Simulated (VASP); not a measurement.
Here is the system:

```
CELL_PARAMETERS angstrom
      1.35960    -2.33134     0.00000
      1.35960     2.33134     0.00000
      0.00000     0.00000     4.24273
ATOMIC_POSITIONS crystal
  Ru 0.33333 0.66667 0.25000
  Ru 0.66667 0.33333 0.75000
```

These are PBE GGA, VASP's PBE PAW potentials (set 64) (plane waves; VASP) values and carry that method's errors. Settings: 480 eV cut-off, 14×14×8 Γ-centred mesh, first-order Methfessel-Paxton smearing of 0.10 eV, potentials Ru_pv.

Question: Give the force on each atom (eV/Å).

Answer: 
```
atom     Fx      Fy     Fz
----  -----  ------  -----
Ru1   0.000   0.050  0.000
Ru2   0.000  -0.050  0.000
```

Question: Give the stress tensor in GPa (positive for a compressed cell).

Answer: 
```
4.85  0.00  0.00
0.00  8.91  0.00
0.00  0.00  9.81
```
The pressure is its mean diagonal, 7.86 GPa.

The compound is Ru in the hcp structure. This cell was strained or had an atom moved on purpose.
